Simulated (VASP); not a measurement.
```
Ni
1.0
    0.00000     1.73813     1.73813
    1.73813     0.00000     1.73813
    1.73813     1.73813     0.00000
Ni
1
Direct
  0.00000   0.00000   0.00000
```
Starting moments (μB, in the order of the record's atoms Ni): 0.8.

The numbers are results of r2SCAN meta-GGA, VASP's PBE PAW potentials (set 64) (plane waves; VASP 6.6.1), not measurements. Settings: 480 eV cut-off, 22×22×22 Γ-centred mesh, first-order Methfessel-Paxton smearing of 0.10 eV, potentials Ni.

Each row applies one change to this cell, which was relaxed at other settings and keeps the small stress of the first row; at a fixed cut-off the stress holds a Pulay part, so it need not integrate to ΔE exactly. Stress is in GPa, positive when the cell is compressed.

```csv
change,ΔE (meV/atom),σxx,σyy,σzz,"largest shear component, with its sign (GPa)",largest force (eV/Å),moment (μB)
none,0.0,0.41,0.41,0.41,0.00,0.000,0.73
isotropic strain of +0.5 %,0.9,-2.57,-2.57,-2.57,0.00,0.000,0.74
isotropic strain of -0.5 %,2.2,3.81,3.81,3.81,0.00,0.000,0.71
isotropic strain of +1.0 %,4.8,-5.44,-5.44,-5.44,0.00,0.000,0.75
isotropic strain of -1.0 %,7.8,7.44,7.44,7.44,0.00,0.000,0.70
isotropic strain of +1.5 %,11.5,-8.12,-8.12,-8.12,0.00,0.000,0.76
isotropic strain of -1.5 %,16.9,11.39,11.39,11.39,0.00,0.000,0.69
isotropic strain of +2.0 %,20.9,-10.60,-10.60,-10.60,0.00,0.000,0.76
isotropic strain of -2.0 %,___,___,___,___,___,___,___
isotropic strain of +2.5 %,___,___,___,___,___,___,___
isotropic strain of -2.5 %,46.8,20.36,20.36,20.36,0.00,0.000,0.68
isotropic strain of +3.0 %,47.3,-14.95,-14.95,-14.95,0.00,0.000,0.77
isotropic strain of -3.0 %,68.1,25.35,25.35,25.35,0.00,0.000,0.67
```

**Question.** Complete the blanks.

**Answer.** 
- isotropic strain of +2.5 %, ΔE (meV/atom): 32.9
- isotropic strain of +2.5 %, σxx: -12.89
- isotropic strain of +2.5 %, σyy: -12.89
- isotropic strain of +2.5 %, σzz: -12.89
- isotropic strain of +2.5 %, largest shear component, with its sign (GPa): 0.00
- isotropic strain of +2.5 %, largest force (eV/Å): 0.000
- isotropic strain of +2.5 %, moment (μB): 0.77
- isotropic strain of -2.0 %, ΔE (meV/atom): 29.8
- isotropic strain of -2.0 %, σxx: 15.68
- isotropic strain of -2.0 %, σyy: 15.68
- isotropic strain of -2.0 %, σzz: 15.68
- isotropic strain of -2.0 %, largest shear component, with its sign (GPa): 0.00
- isotropic strain of -2.0 %, largest force (eV/Å): 0.000
- isotropic strain of -2.0 %, moment (μB): 0.68

Failed runs are left out, and for metals the shear rows, which the mesh's noise covers.

The compound is Ni in the fcc structure. The spin order is the one that the start imposed; others were not tried in this run.
